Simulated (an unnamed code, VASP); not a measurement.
# LiCl (rock-salt LiCl, displaced supercell) in two plane-wave programs

Aim: how closely do two programs agree when they are given the same cell, functional and k mesh? Of the first pair: The structure shown is the start of the unnamed-code relaxation below; VASP solves that cell, so the two are compared at the walk's first step.

Main program and level: unnamed code; plane waves, with VASP 6.6.1 beside it; PBE.

## Step 1: The starting structure

The cell holds 64 atoms: 32 Li and 32 Cl. Cell: a = 10.074 Å, b = 10.074 Å, c = 10.074 Å, α = 90.0°, β = 90.0°, γ = 90.0°. It derives from LiCl (rock-salt), repeated 2×2×2. As first built, before any earlier steps moved the atoms or strained the cell (in the runner's words): rock-salt LiCl (a = 5.14 A), 2 x 2 x 2 conventional cells, isotropic strain -2 %; every coordinate displaced by a Gaussian of 0.07 A.

## Step 2: unnamed code: relaxation, PBE

The unnamed code runs on its default PAW (the set named soft_2) files.

The two programs are compared at the cell with which this relaxation starts, whose forces are those of its first step.

input.yaml

```yaml
crystal:
  lattice:
    - [10.0744, 0.0, 0.0]
    - [0.0, 10.0744, 0.0]
    - [0.0, 0.0, 10.0744]
  atoms:
    - { symbol: Li, position: [0.99794, 0.99374, 0.99609] }
    - { symbol: Cl, position: [0.24712, 0.00081, 0.00325] }
    - { symbol: Li, position: [0.99761, 0.25844, 0.2562] }
    - { symbol: Cl, position: [0.25445, 0.2504, 0.26151] }
    - { symbol: Li, position: [0.24919, 0.99811, 0.24181] }
    - { symbol: Cl, position: [0.00789, 0.99165, 0.25277] }
    - { symbol: Li, position: [0.24683, 0.24552, 0.99023] }
    - { symbol: Cl, position: [0.99103, 0.25206, 0.00221] }
    - { symbol: Li, position: [0.00231, 0.99814, 0.50155] }
    - { symbol: Cl, position: [0.2573, 0.00509, 0.49942] }
    - { symbol: Li, position: [0.99929, 0.25467, 0.76312] }
    - { symbol: Cl, position: [0.25718, 0.23712, 0.74583] }
    - { symbol: Li, position: [0.25953, 0.00443, 0.73292] }
    - { symbol: Cl, position: [0.99793, 0.99532, 0.76041] }
    - { symbol: Li, position: [0.24807, 0.24266, 0.49586] }
    - { symbol: Cl, position: [0.00122, 0.24577, 0.5091] }
    - { symbol: Li, position: [0.99942, 0.49429, 0.99875] }
    - { symbol: Cl, position: [0.24402, 0.49919, 0.99047] }
    - { symbol: Li, position: [0.00943, 0.74458, 0.2447] }
    - { symbol: Cl, position: [0.2494, 0.75671, 0.25333] }
    - { symbol: Li, position: [0.26477, 0.50424, 0.23315] }
    - { symbol: Cl, position: [0.99903, 0.50084, 0.25711] }
    - { symbol: Li, position: [0.26805, 0.74947, 0.01051] }
    - { symbol: Cl, position: [0.00686, 0.74502, 0.99673] }
    - { symbol: Li, position: [0.00639, 0.49064, 0.4999] }
    - { symbol: Cl, position: [0.24637, 0.506, 0.49862] }
    - { symbol: Li, position: [0.01814, 0.74601, 0.76134] }
    - { symbol: Cl, position: [0.25322, 0.7447, 0.75672] }
    - { symbol: Li, position: [0.24685, 0.50149, 0.74738] }
    - { symbol: Cl, position: [0.00049, 0.50229, 0.74257] }
    - { symbol: Li, position: [0.25885, 0.755, 0.49868] }
    - { symbol: Cl, position: [0.00105, 0.74425, 0.51048] }
    - { symbol: Li, position: [0.49179, 0.00941, 0.00909] }
    - { symbol: Cl, position: [0.74808, 0.9992, 0.00269] }
    - { symbol: Li, position: [0.50222, 0.24556, 0.2524] }
    - { symbol: Cl, position: [0.75864, 0.26156, 0.25149] }
    - { symbol: Li, position: [0.74289, 0.99331, 0.24755] }
    - { symbol: Cl, position: [0.50245, 0.00721, 0.2599] }
    - { symbol: Li, position: [0.74737, 0.2539, 0.99855] }
    - { symbol: Cl, position: [0.5038, 0.2574, 0.99367] }
    - { symbol: Li, position: [0.50284, 0.01332, 0.51291] }
    - { symbol: Cl, position: [0.75746, 0.00419, 0.4969] }
    - { symbol: Li, position: [0.48389, 0.26993, 0.74865] }
    - { symbol: Cl, position: [0.7617, 0.24879, 0.75671] }
    - { symbol: Li, position: [0.75212, 0.99482, 0.76086] }
    - { symbol: Cl, position: [0.50081, 0.0103, 0.74949] }
    - { symbol: Li, position: [0.75781, 0.24921, 0.49813] }
    - { symbol: Cl, position: [0.49752, 0.25099, 0.49524] }
    - { symbol: Li, position: [0.49608, 0.4986, 0.98466] }
    - { symbol: Cl, position: [0.75014, 0.49736, 0.01312] }
    - { symbol: Li, position: [0.48971, 0.75332, 0.25011] }
    - { symbol: Cl, position: [0.73928, 0.76695, 0.2513] }
    - { symbol: Li, position: [0.7563, 0.50173, 0.24514] }
    - { symbol: Cl, position: [0.50416, 0.51136, 0.26056] }
    - { symbol: Li, position: [0.74784, 0.75065, 0.99337] }
    - { symbol: Cl, position: [0.49975, 0.75348, 0.99042] }
    - { symbol: Li, position: [0.49854, 0.50199, 0.49997] }
    - { symbol: Cl, position: [0.7491, 0.50598, 0.49457] }
    - { symbol: Li, position: [0.4976, 0.75481, 0.756] }
    - { symbol: Cl, position: [0.74484, 0.75884, 0.75552] }
    - { symbol: Li, position: [0.7524, 0.50485, 0.75752] }
    - { symbol: Cl, position: [0.50405, 0.49464, 0.75395] }
    - { symbol: Li, position: [0.75267, 0.75213, 0.49531] }
    - { symbol: Cl, position: [0.49782, 0.74781, 0.50974] }
kpoints:
  mp_grid: { grid: [1, 1, 1] }
hamiltonian:
  xc: pbe
scf:
  occupations: { method: fixed }
output:
  forces: true
relax:
  f_tol: 0.05
  max_steps: 150
  cell: {}
```

Started as:

```sh
dft run input.yaml --threads 4 --pin off --max-ram 8192MiB --backend cpu --events-out ev --progress --plain --runs-dir out
```

Numbers of over 12 decimals in the logs are rounded to 6 here.

Output:

```text
Engine: dft, aarch64-unknown-linux-gnu
Pseudopotentials: kind: paw
Pseudopotential: Li, paw, valence charge 3, recommended cutoff 420 eV (normal), Li.paw
Pseudopotential: Cl, paw, valence charge 7, recommended cutoff 420 eV (normal), Cl.paw
Functional definition: PBE
  parameter kappa = 0.804
  parameter beta = 0.066725
  exchange = pbe_x(kappa = kappa, mu = beta*pi^2/3)
  correlation = pbe_c(beta = beta)
Crystal: 64 atoms, lattice volume = 1022.486 Å³
Basis set: ecut = 420 eV, 20005 PW (Γ), exchange–correlation on 144×144×144 points (8 copies of the dense FFT grid, shifted against one another)
Bands: 224, of which v1, the nominal top of the filled ones, is band 160 counted from 1 (159 counted from 0)
Symmetry: 1 space group operations
Space group: P1 (ITA 1), of the structure as read, at distance tolerance 1.0e-4 Å
k-points: 1
Non-local potential: Li, projectors of the file, l = 0: 3, l = 1: 2, l = 2: 1
Non-local potential: Cl, projectors of the file, l = 0: 2, l = 1: 2, l = 2: 2
PAW form: soft (Blöchl's): semilocal exchange-correlation on the pseudo side does not see the compensation charge
PAW one-centre angular grid: Li, 110 points (default); XC on 64 Gauss nodes
PAW one-centre angular grid: Cl, 110 points (default); XC on 64 Gauss nodes
Initial density: superposition of atomic densities (neutral atoms: chi_scale 0, normalization atom), corrected by the library's trained network
Initial wavefunctions: pseudopotential atomic-orbital guess
Functional: x = pbe(κ = 0.804, μ = 0.219515), c = pbe(β = 0.066725)
SCF iter   1: F=—  HF=-41208.613233 eV  |F-HF|=—  |Δ(HF+E_count)|=         —  Δρ=6.14e-4  dr2=6.66e-3  ethr=1.77e-3  ⟨swp⟩=6.0  Hψ=673  notcnv=0  defer=59
preconditioner: auto → Resta (q_TF=auto, 2.248 Å⁻¹)  ε∞=2.8  [insulator: Δε(μ)=6.506 eV  Ē_g=13.709 eV  n_scr=178 (ndim 8)  ℏωp=18.6 eV  f_vac=0.000  ε∞_Penn≈2.8]
SCF iter   2: F=—  HF=-41208.608455 eV  |F-HF|=—  |Δ(HF+E_count)|=   4.78e-3  Δρ=2.23e-4  dr2=9.99e-4  ethr=2.08e-6  ⟨swp⟩=4.0  Hψ=364  notcnv=0  defer=62
SCF iter   3: F=—  HF=-41208.607679 eV  |F-HF|=—  |Δ(HF+E_count)|=   7.76e-4  Δρ=6.95e-5  dr2=8.14e-5  ethr=3.12e-7  ⟨swp⟩=2.0  Hψ=262  notcnv=0  defer=44
automatic band count: iteration 3 solves 206 bands in place of 224: the levels show a gap, and the empty bands left out lie too high to hold charge; the band table lists the bands solved (type scf.n_extra_bands for more)
SCF iter   4: F=—  HF=-41208.608544 eV  |F-HF|=—  |Δ(HF+E_count)|=   8.65e-4  Δρ=1.82e-5  dr2=3.03e-6  ethr=2.54e-8  ⟨swp⟩=2.0  Hψ=326  notcnv=0  defer=44
SCF iter   5: F=—  HF=-41208.608546 eV  |F-HF|=—  |Δ(HF+E_count)|=   1.95e-6  Δρ=4.89e-6  dr2=1.81e-7  ethr=9.48e-10  ⟨swp⟩=2.0  Hψ=290  notcnv=0  defer=44
SCF iter   6: F=-41208.608546 eV  HF=-41208.608546 eV  |F-HF|=3.86e-9  |Δ(HF+E_count)|=   1.73e-7  Δρ=1.01e-6  dr2=1.42e-8  ethr=3.13e-11  ⟨swp⟩=4.0  Hψ=554  notcnv=0
SCF 1 converged in 6 iterations: F = -41208.608546 eV  dr2 = 1.42e-8
  greatest PAW one-centre occupation: 1.000 electrons in one spin orbital (limit 2), on the Li atom at site 42 (counted from 0), in its partial waves of l = 0
relax step   1: F+E_penalty+E_count = -41208.60854596 eV  Δ(F+E_penalty+E_count) = +0.000e0 eV  max|allowed force component| = 6.023e-1 eV/Å  Δτ_max = 0.0000 Å  P = +3.248 GPa  Ω = 1022.486 Å³  (6 SCF iters, dr2 threshold 1.00e-7 eV, accepted)
Crystal: 64 atoms, lattice volume = 1083.747 Å³
Basis set: ecut = 420 eV, 21231 PW (Γ), exchange–correlation on 144×144×144 points (8 copies of the dense FFT grid, shifted against one another)
Initial density: handed on by an earlier stage of this run
Initial wavefunctions: those handed on with the density
iter 1 solved again at ethr=1.18e-4 eV; its pass at ethr=3.10e-3 eV (dr2=3.78e-1 eV) is discarded
SCF iter   1: F=—  HF=-41209.801606 eV  |F-HF|=—  |Δ(HF+E_count)|=         —  Δρ=7.45e-3  dr2=3.83e-1  ethr=1.18e-4  ⟨swp⟩=3.0  Hψ=694  notcnv=0  defer=41
automatic band count: iteration 1 solves 206 bands in place of 224: the levels show a gap, and the empty bands left out lie too high to hold charge; the band table lists the bands solved (type scf.n_extra_bands for more)
preconditioner: auto → Resta (q_TF=auto, 2.226 Å⁻¹)  ε∞=3.0  [insulator: Δε(μ)=6.287 eV  Ē_g=12.917 eV  n_scr=202 (ndim 8)  ℏωp=18.0 eV  f_vac=0.000  ε∞_Penn≈3.0]
SCF iter   2: F=—  HF=-41209.836657 eV  |F-HF|=—  |Δ(HF+E_count)|=   3.51e-2  Δρ=3.93e-3  dr2=9.34e-2  ethr=1.18e-4  ⟨swp⟩=2.0  Hψ=257  notcnv=0  defer=43
SCF iter   3: F=—  HF=-41209.870741 eV  |F-HF|=—  |Δ(HF+E_count)|=   3.41e-2  Δρ=5.07e-4  dr2=2.41e-3  ethr=2.92e-5  ⟨swp⟩=3.0  Hψ=266  notcnv=0  defer=43
SCF iter   4: F=—  HF=-41209.871745 eV  |F-HF|=—  |Δ(HF+E_count)|=   1.00e-3  Δρ=9.61e-5  dr2=9.08e-5  ethr=7.52e-7  ⟨swp⟩=2.0  Hψ=304  notcnv=0  defer=44
[...]
atom  12  Cl    -0.00670303     0.00329694    -0.00264234
  atom  13  Li    -0.00575565    -0.01481673     0.01634641
  atom  14  Cl    -0.00300484     0.00027237    -0.00597374
  atom  15  Li     0.00274583     0.00736694     0.01191879
  atom  16  Cl    -0.00138400    -0.00334349     0.00003543
  atom  17  Li    -0.00385741     0.00167512    -0.00172407
  atom  18  Cl     0.00122475     0.00235643    -0.00589413
  atom  19  Li    -0.00817080    -0.00122676     0.00181144
  atom  20  Cl    -0.00034924    -0.00077525    -0.00058840
  atom  21  Li    -0.00866854     0.00579841     0.00319836
  atom  22  Cl     0.00069483    -0.00506689    -0.00305745
  atom  23  Li    -0.01110001     0.00051752     0.00090571
  atom  24  Cl     0.00304802     0.00075360    -0.00059781
  atom  25  Li    -0.00812921    -0.00303544     0.00005926
  atom  26  Cl     0.00094838     0.00183734    -0.00486173
  atom  27  Li    -0.01535932    -0.00131550    -0.00511952
  atom  28  Cl     0.00569375     0.00346797    -0.00205409
  atom  29  Li     0.00678635    -0.00930147     0.00159581
  atom  30  Cl    -0.00126619     0.00017254    -0.00253333
  atom  31  Li    -0.00665833     0.00425075     0.00305554
  atom  32  Cl     0.00059727    -0.00287307    -0.00031696
  atom  33  Li     0.00176254    -0.00285619    -0.00089679
  atom  34  Cl     0.00061154    -0.00224797    -0.00303310
  atom  35  Li     0.00122048     0.01032973    -0.00747155
[...]
atom  57  Li    -0.00536171    -0.00488683     0.01129868
  atom  58  Cl     0.00237033    -0.00459855    -0.00287120
  atom  59  Li    -0.00160921    -0.00997302    -0.00364259
  atom  60  Cl     0.00563749     0.00151569    -0.00648514
  atom  61  Li    -0.00293682     0.00134728     0.00577331
  atom  62  Cl    -0.00025132     0.01379873    -0.00850497
  atom  63  Li    -0.00451622     0.00516692     0.00345887
  atom  64  Cl     0.00478946    -0.00073141    -0.00314303
  max |Σ_I F_I| component: 1.26e-3 eV/Å
--- Stress (GPa, compression-positive) ---
        0.015231      -0.000493      -0.000771
       -0.000493       0.012890      -0.000908
       -0.000771      -0.000908       0.014939
  P = ⅓ Tr σ = 0.0144 GPa (0.144 kbar)
--- Relaxed structure (3 steps of the walk, 3 accepted, 1 SCFs on fresh bases) ---
  F+E_penalty+E_count = -41210.29372900 eV   max|allowed force component| = 2.717e-2 eV/Å   (the final SCF, on the basis selected at the relaxed cell)
  cell:  # Å, volume = 1100.5256 Å³
    - [10.324042, 9.872790869034503e-5, 0.000148522]
    - [9.872790869034503e-5, 10.325294, 0.000180273]
    - [0.000148522, 0.000180273, 10.323999]
  atoms:
    - { symbol: Li, position: [1.001353, 1.000789, 1.000091] }
    - { symbol: Cl, position: [0.251372, 0.00149583, 0.00117163] }
    - { symbol: Li, position: [0.999528, 0.251484, 0.250866] }
    - { symbol: Cl, position: [0.251004, 0.251183, 0.251219] }
    - { symbol: Li, position: [0.250081, 1.000929, 0.249742] }
    - { symbol: Cl, position: [0.00125139, 1.001157, 0.251019] }
    - { symbol: Li, position: [0.250666, 0.250659, 1.000263] }
    - { symbol: Cl, position: [1.001156, 0.251426, 0.00114802] }
    - { symbol: Li, position: [0.000367807, 1.001212, 0.500401] }
    - { symbol: Cl, position: [0.251026, 0.00143868, 0.501292] }
    - { symbol: Li, position: [0.998873, 0.251626, 0.751281] }
    - { symbol: Cl, position: [0.251155, 0.251423, 0.751048] }
    - { symbol: Li, position: [0.251701, 0.00342866, 0.748958] }
    - { symbol: Cl, position: [1.001268, 1.001447, 0.751371] }
    - { symbol: Li, position: [0.250607, 0.250627, 0.499416] }
    - { symbol: Cl, position: [0.00102438, 0.251488, 0.501059] }
    - { symbol: Li, position: [1.001899, 0.501268, 1.001373] }
    - { symbol: Cl, position: [0.251222, 0.501061, 1.001231] }
    - { symbol: Li, position: [0.00243374, 0.751287, 0.250819] }
    - { symbol: Cl, position: [0.251460, 0.751285, 0.251101] }
    - { symbol: Li, position: [0.252408, 0.500283, 0.250406] }
    - { symbol: Cl, position: [1.001286, 0.501571, 0.251208] }
    - { symbol: Li, position: [0.252734, 0.751202, 0.000886565] }
    - { symbol: Cl, position: [0.00140206, 0.751317, 1.001123] }
    - { symbol: Li, position: [0.00239299, 0.501883, 0.500836] }
    - { symbol: Cl, position: [0.251322, 0.501242, 0.501151] }
    - { symbol: Li, position: [0.00317535, 0.751785, 0.751698] }
    - { symbol: Cl, position: [0.251195, 0.751293, 0.751160] }
    - { symbol: Li, position: [0.250456, 0.502458, 0.750584] }
    - { symbol: Cl, position: [0.00130026, 0.501495, 0.751187] }
    - { symbol: Li, position: [0.252267, 0.750878, 0.500583] }
    - { symbol: Cl, position: [0.00141381, 0.751513, 0.501196] }
    - { symbol: Li, position: [0.500950, 0.00185203, 0.00123099] }
    - { symbol: Cl, position: [0.751058, 1.001227, 0.00107678] }
    - { symbol: Li, position: [0.500997, 0.249878, 0.251869] }
    - { symbol: Cl, position: [0.751213, 0.251211, 0.251109] }
    - { symbol: Li, position: [0.750285, 0.997879, 0.250853] }
    - { symbol: Cl, position: [0.501174, 0.00125606, 0.251221] }
    - { symbol: Li, position: [0.750939, 0.251314, 1.000412] }
    - { symbol: Cl, position: [0.501261, 0.251326, 1.001352] }
    - { symbol: Li, position: [0.501222, 0.00245138, 0.501979] }
    - { symbol: Cl, position: [0.751204, 0.00118437, 0.501303] }
    - { symbol: Li, position: [0.498886, 0.253976, 0.751160] }
    - { symbol: Cl, position: [0.751289, 0.251483, 0.751176] }
    - { symbol: Li, position: [0.751272, 1.000733, 0.751429] }
    - { symbol: Cl, position: [0.501050, 0.00152192, 0.751015] }
    - { symbol: Li, position: [0.751726, 0.250686, 0.500696] }
    - { symbol: Cl, position: [0.501274, 0.251450, 0.501040] }
    - { symbol: Li, position: [0.501461, 0.500672, 0.999232] }
    - { symbol: Cl, position: [0.751286, 0.501443, 0.00133797] }
    - { symbol: Li, position: [0.501698, 0.750567, 0.251550] }
    - { symbol: Cl, position: [0.751134, 0.751506, 0.251079] }
    - { symbol: Li, position: [0.751605, 0.499498, 0.249863] }
    - { symbol: Cl, position: [0.501157, 0.501357, 0.251089] }
    - { symbol: Li, position: [0.751244, 0.751164, 1.000029] }
    - { symbol: Cl, position: [0.500838, 0.751268, 1.000990] }
    - { symbol: Li, position: [0.502081, 0.501965, 0.499557] }
    - { symbol: Cl, position: [0.751257, 0.501585, 0.501083] }
    - { symbol: Li, position: [0.501531, 0.752843, 0.751446] }
    - { symbol: Cl, position: [0.751028, 0.751236, 0.751423] }
    - { symbol: Li, position: [0.751588, 0.501318, 0.750155] }
    - { symbol: Cl, position: [0.501199, 0.500936, 0.751360] }
    - { symbol: Li, position: [0.752075, 0.750455, 0.500801] }
    - { symbol: Cl, position: [0.501119, 0.751377, 0.501406] }
```

Elapsed: 17 s, on 4 threads of Arm Neoverse V1, shared host; peak memory 0.97 GiB.

The column dr2 measures how far the density is from self-consistency, as an energy; F and HF (Harris–Foulkes) agree once it is small.

[end of part 1 of 2]

[Lines on the potential files, build, host, timing and source positions are cut from VASP's logs without a mark.]

[Logs are printed without paths, hosts, clocks, repeated set-up lines and the standing remarks that a program may print on its own settings, such as how far it seeks lower states.]

[Hosts, paths, dates, database ids (printed as entryN), source tags and the programs' standing remarks are cut or masked in the printed files.]

[VASP runs that did not converge can be left out without a line of their own.]
